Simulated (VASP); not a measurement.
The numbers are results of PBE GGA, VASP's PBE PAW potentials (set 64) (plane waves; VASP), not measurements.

The input files of a VASP run:

File KPOINTS:
```
Regular mesh
0
gamma
 11 11 9
0 0 0
```

File POSCAR:
```
AlB2
1
    1.5050000000    -2.6067360000     0.0000000000
    1.5050000000     2.6067360000     0.0000000000
    0.0000000000     0.0000000000     3.2600000000
Al B
1 2
Direct
  0.0000000000   0.0000000000   0.0000000000
  0.3333330000   0.6666670000   0.5000000000
  0.6666670000   0.3333330000   0.5000000000
```

**INCAR**
```
! general
SYSTEM=AlB2
PREC  =Accurate
ENCUT =800
LREAL =.False.
LASPH =.True.

! electronic loop
EDIFF =1E-6
NELM  =100
ALGO  =Normal

! smearing
ISMEAR=1
SIGMA =0.1

! functional
GGA   =PE

! ions
ISIF  =2

! output
LWAVE =.False.
LCHARG=.False.
```

POTCAR, in this order: Al B_h (PBE.64 set). Program: vasp_std.

Predict the energy per atom (σ→0), band gap (on the k-mesh).

```
Property                                                    Result
------------------------  ----------------------------------------
energy per atom (σ→0)                               -5.760 eV/atom
band gap (on the k-mesh)  none (metal, semimetal or under 0.01 eV)
```

**OSZICAR**
```
...
DAV:   6    -0.174681385804E+02    0.13095E+01   -0.28227E+00  1640   0.941E+00    0.197E+00
DAV:   7    -0.172811673978E+02    0.18697E+00   -0.10217E+00  1888   0.611E+00    0.547E-01
DAV:   8    -0.172803203247E+02    0.84707E-03   -0.26138E-02  1472   0.161E+00    0.171E-01
DAV:   9    -0.172798484070E+02    0.47192E-03   -0.31768E-03  1800   0.357E-01    0.443E-02
DAV:  10    -0.172798533152E+02   -0.49081E-05   -0.73647E-05  1736   0.936E-02    0.220E-02
DAV:  11    -0.172798524360E+02    0.87915E-06   -0.15992E-05  1776   0.248E-02    0.436E-03
DAV:  12    -0.172798522074E+02    0.22866E-06   -0.38977E-07  1096   0.708E-03
   1 F= -.17279852E+02 E0= -.17279635E+02  d E =-.652021E-03
```

The compound is AlB2 in the AlB2 type structure. The cell was not relaxed at this level. The run is one of a series of settings (ENCUT = 800, POTCAR Al B_h (PBE.64 set) against the base run), some of them coarse on purpose. The electron count is odd and the run is not spin-polarised, which forces a metal.
